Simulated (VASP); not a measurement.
OSZICAR of a VASP run on CdI₂ (1T layered):

### OSZICAR
```
...
DAV:   4    -0.554236040769E+01    0.43618E-04   -0.70733E-05   441   0.585E-02    0.255E-02
DAV:   5    -0.554235966130E+01    0.74638E-06   -0.11106E-05   469   0.303E-02    0.104E-02
DAV:   6    -0.554235982561E+01   -0.16431E-06   -0.19001E-06   223   0.154E-02
   3 F= -.55423598E+01 E0= -.55423598E+01  d E =-.601193E-03
       N       E                     dE             d eps       ncg     rms          rms(c)
DAV:   1    -0.554477128221E+01   -0.24116E-02   -0.10278E-01   416   0.239E+00    0.281E-01
DAV:   2    -0.554331104473E+01    0.14602E-02   -0.28082E-03   452   0.605E-01    0.130E-01
DAV:   3    -0.554284877408E+01    0.46227E-03   -0.59044E-04   453   0.186E-01    0.801E-02
DAV:   4    -0.554273388321E+01    0.11489E-03   -0.21367E-04   472   0.111E-01    0.198E-02
DAV:   5    -0.554273466382E+01   -0.78060E-06   -0.15361E-05   458   0.358E-02    0.110E-02
DAV:   6    -0.554273575955E+01   -0.10957E-05   -0.15530E-06   334   0.878E-03    0.283E-03
DAV:   7    -0.554273603820E+01   -0.27866E-06   -0.24654E-07   231   0.500E-03
   4 F= -.55427360E+01 E0= -.55427360E+01  d E =-.376213E-03
       N       E                     dE             d eps       ncg     rms          rms(c)
DAV:   1    -0.554567862495E+01   -0.29429E-02   -0.14164E-01   416   0.280E+00    0.329E-01
DAV:   2    -0.554367199204E+01    0.20066E-02   -0.38380E-03   452   0.706E-01    0.153E-01
DAV:   3    -0.554303417074E+01    0.63782E-03   -0.80801E-04   453   0.218E-01    0.939E-02
DAV:   4    -0.554287576613E+01    0.15840E-03   -0.29486E-04   464   0.130E-01    0.231E-02
DAV:   5    -0.554287704127E+01   -0.12751E-05   -0.21627E-05   466   0.422E-02    0.130E-02
DAV:   6    -0.554287857909E+01   -0.15378E-05   -0.20893E-06   345   0.102E-02    0.335E-03
DAV:   7    -0.554287896071E+01   -0.38162E-06   -0.34372E-07   288   0.582E-03
   5 F= -.55428790E+01 E0= -.55428790E+01  d E =-.519135E-03
       N       E                     dE             d eps       ncg     rms          rms(c)
DAV:   1    -0.554378504585E+01   -0.90647E-03   -0.26836E-02   408   0.143E+00    0.207E-01
DAV:   2    -0.554315416269E+01    0.63088E-03   -0.19881E-03   411   0.510E-01    0.662E-02
DAV:   3    -0.554305289586E+01    0.10127E-03   -0.22333E-04   468   0.119E-01    0.532E-02
DAV:   4    -0.554302716368E+01    0.25732E-04   -0.40878E-05   455   0.355E-02    0.166E-02
DAV:   5    -0.554302467323E+01    0.24905E-05   -0.63869E-06   476   0.228E-02    0.922E-03
DAV:   6    -0.554302462243E+01    0.50799E-07   -0.75711E-07   214   0.856E-03
   6 F= -.55430246E+01 E0= -.55430246E+01  d E =-.145662E-03
       N       E                     dE             d eps       ncg     rms          rms(c)
DAV:   1    -0.555012490813E+01   -0.71002E-02   -0.24125E-01   408   0.429E+00    0.625E-01
DAV:   2    -0.554445212240E+01    0.56728E-02   -0.17746E-02   411   0.152E+00    0.200E-01
DAV:   3    -0.554354936780E+01    0.90275E-03   -0.19827E-03   468   0.354E-01    0.161E-01
DAV:   4    -0.554333532142E+01    0.21405E-03   -0.37058E-04   455   0.107E-01    0.513E-02
DAV:   5    -0.554331874138E+01    0.16580E-04   -0.59390E-05   518   0.676E-02    0.276E-02
DAV:   6    -0.554331958248E+01   -0.84110E-06   -0.70547E-06   444   0.249E-02
   7 F= -.55433196E+01 E0= -.55433196E+01  d E =-.440622E-03
       N       E                     dE             d eps       ncg     rms          rms(c)
DAV:   1    -0.557024585756E+01   -0.26927E-01   -0.95835E-01   408   0.856E+00    0.126E+00
DAV:   2    -0.554779210543E+01    0.22454E-01   -0.69951E-02   410   0.302E+00    0.405E-01
DAV:   3    -0.554421151457E+01    0.35806E-02   -0.77284E-03   469   0.699E-01    0.325E-01
DAV:   4    -0.554335029804E+01    0.86122E-03   -0.15014E-03   462   0.215E-01    0.107E-01
DAV:   5    -0.554328659219E+01    0.63706E-04   -0.24713E-04   566   0.132E-01    0.548E-02
DAV:   6    -0.554329134249E+01   -0.47503E-05   -0.26502E-05   439   0.481E-02    0.119E-02
DAV:   7    -0.554329210509E+01   -0.76259E-06   -0.24513E-06   404   0.114E-02
   8 F= -.55432921E+01 E0= -.55432921E+01  d E =-.413144E-03
       N       E                     dE             d eps       ncg     rms          rms(c)
DAV:   1    -0.554968484474E+01   -0.63935E-02   -0.22260E-01   408   0.409E+00    0.586E-01
DAV:   2    -0.554440086474E+01    0.52840E-02   -0.16607E-02   411   0.147E+00    0.186E-01
DAV:   3    -0.554357989452E+01    0.82097E-03   -0.18883E-03   459   0.342E-01    0.148E-01
DAV:   4    -0.554341656927E+01    0.16333E-03   -0.33111E-04   471   0.101E-01    0.469E-02
DAV:   5    -0.554340901158E+01    0.75577E-05   -0.50971E-05   471   0.660E-02    0.260E-02
DAV:   6    -0.554341069207E+01   -0.16805E-05   -0.63220E-06   444   0.245E-02    0.497E-03
DAV:   7    -0.554341008116E+01    0.61091E-06   -0.58107E-07   254   0.587E-03
   9 F= -.55434101E+01 E0= -.55434101E+01  d E =-.531120E-03
       N       E                     dE             d eps       ncg     rms          rms(c)
DAV:   1    -0.554346921484E+01   -0.58523E-04   -0.16094E-03   408   0.275E-01    0.344E-02
DAV:   2    -0.554346047299E+01    0.87418E-05   -0.74921E-05   411   0.829E-02    0.101E-02
DAV:   3    -0.554345778036E+01    0.26926E-05   -0.51693E-06   480   0.182E-02    0.721E-03
DAV:   4    -0.554345658423E+01    0.11961E-05   -0.14899E-06   302   0.764E-03    0.282E-03
DAV:   5    -0.554345640744E+01    0.17679E-06   -0.18819E-07   204   0.336E-03
  10 F= -.55434564E+01 E0= -.55434564E+01  d E =-.463263E-04
       N       E                     dE             d eps       ncg     rms          rms(c)
DAV:   1    -0.554370439085E+01   -0.24781E-03   -0.14365E-02   408   0.821E-01    0.102E-01
DAV:   2    -0.554362051386E+01    0.83877E-04   -0.67266E-04   418   0.248E-01    0.303E-02
DAV:   3    -0.554359659895E+01    0.23915E-04   -0.45665E-05   497   0.541E-02    0.221E-02
DAV:   4    -0.554358815564E+01    0.84433E-05   -0.14591E-05   451   0.234E-02    0.869E-03
DAV:   5    -0.554358757178E+01    0.58387E-06   -0.11386E-06   279   0.834E-03
  11 F= -.55435876E+01 E0= -.55435876E+01  d E =-.177491E-03
       N       E                     dE             d eps       ncg     rms          rms(c)
DAV:   1    -0.554428138760E+01   -0.69323E-03   -0.57395E-02   408   0.164E+00    0.205E-01
DAV:   2    -0.554394210138E+01    0.33929E-03   -0.26888E-03   418   0.496E-01    0.606E-02
DAV:   3    -0.554384702755E+01    0.95074E-04   -0.18230E-04   497   0.108E-01    0.441E-02
DAV:   4    -0.554381566693E+01    0.31361E-04   -0.58570E-05   451   0.467E-02    0.174E-02
DAV:   5    -0.554381406811E+01    0.15988E-05   -0.49920E-06   493   0.167E-02    0.110E-02
DAV:   6    -0.554381394608E+01    0.12203E-06   -0.99265E-07   295   0.773E-03
  12 F= -.55438139E+01 E0= -.55438139E+01  d E =-.403865E-03
       N       E                     dE             d eps       ncg     rms          rms(c)
DAV:   1    -0.554597762289E+01   -0.21636E-02   -0.22901E-01   408   0.328E+00    0.411E-01
DAV:   2    -0.554462749303E+01    0.13501E-02   -0.10741E-02   417   0.992E-01    0.122E-01
DAV:   3    -0.554424997853E+01    0.37751E-03   -0.72128E-04   497   0.216E-01    0.886E-02
DAV:   4    -0.554412766679E+01    0.12231E-03   -0.23614E-04   452   0.939E-02    0.349E-02
DAV:   5    -0.554412251544E+01    0.51514E-05   -0.20161E-05   523   0.333E-02    0.222E-02
DAV:   6    -0.554412255204E+01   -0.36600E-07   -0.40386E-06   387   0.153E-02
  13 F= -.55441226E+01 E0= -.55441226E+01  d E =-.712471E-03
       N       E                     dE             d eps       ncg     rms          rms(c)
DAV:   1    -0.555147556375E+01   -0.73530E-02   -0.91173E-01   408   0.655E+00    0.827E-01
DAV:   2    -0.554617454127E+01    0.53010E-02   -0.42825E-02   417   0.198E+00    0.244E-01
DAV:   3    -0.554467429499E+01    0.15002E-02   -0.28308E-03   497   0.428E-01    0.178E-01
DAV:   4    -0.554418150821E+01    0.49279E-03   -0.95801E-04   453   0.188E-01    0.707E-02
DAV:   5    -0.554416240879E+01    0.19099E-04   -0.81792E-05   522   0.666E-02    0.450E-02
DAV:   6    -0.554416352659E+01   -0.11178E-05   -0.16515E-05   411   0.307E-02    0.479E-03
DAV:   7    -0.554416351507E+01    0.11524E-07   -0.21879E-06   357   0.108E-02
  14 F= -.55441635E+01 E0= -.55441635E+01  d E =-.753434E-03
       N       E                     dE             d eps       ncg     rms          rms(c)
DAV:   1    -0.554539623287E+01   -0.12327E-02   -0.14389E-01   408   0.259E+00    0.321E-01
DAV:   2    -0.554453807738E+01    0.85816E-03   -0.67526E-03   426   0.783E-01    0.946E-02
DAV:   3    -0.554430580586E+01    0.23227E-03   -0.45899E-04   481   0.171E-01    0.693E-02
DAV:   4    -0.554423956563E+01    0.66240E-04   -0.14595E-04   469   0.737E-02    0.268E-02
DAV:   5    -0.554423843366E+01    0.11320E-05   -0.12025E-05   514   0.262E-02    0.171E-02
DAV:   6    -0.554423899001E+01   -0.55635E-06   -0.23269E-06   316   0.120E-02
  15 F= -.55442390E+01 E0= -.55442390E+01  d E =-.828909E-03
       N       E                     dE             d eps       ncg     rms          rms(c)
DAV:   1    -0.554439432705E+01   -0.15589E-03   -0.19184E-02   408   0.947E-01    0.118E-01
DAV:   2    -0.554427582160E+01    0.11851E-03   -0.90208E-04   417   0.287E-01    0.345E-02
DAV:   3    -0.554424453711E+01    0.31284E-04   -0.61950E-05   497   0.627E-02    0.252E-02
DAV:   4    -0.554423646485E+01    0.80723E-05   -0.19978E-05   460   0.271E-02    0.100E-02
DAV:   5    -0.554423660039E+01   -0.13554E-06   -0.15818E-06   323   0.970E-03
  16 F= -.55442366E+01 E0= -.55442366E+01  d E =-.826519E-03
```

Problem. Which electronic solver shows in the log?

Solution. It is blocked Davidson (ALGO = Normal, or the opening steps of other solvers). The INCAR had ALGO = Normal.

Problem. Can the final energy be trusted as converged?

Solution. Self-consistency was reached. It stopped with EDIFF = 1E-6, NELM = 100, NSW = 60 and EDIFFG = -0.02 after 16 ionic steps (PBE GGA, plane waves, VASP's PBE PAW potentials (set 64)). Energy and stress use the plane-wave basis of the starting cell. Without a dispersion term in the relaxation, distances and binding between the weakly bound layers, chains or molecules are unreliable, and so is what depends on them.

The compound is CdI2 in the 1T layered structure. This run relaxes it. Symmetry was kept, so distortions that lower it aren't found. The start is the result of an earlier pass.
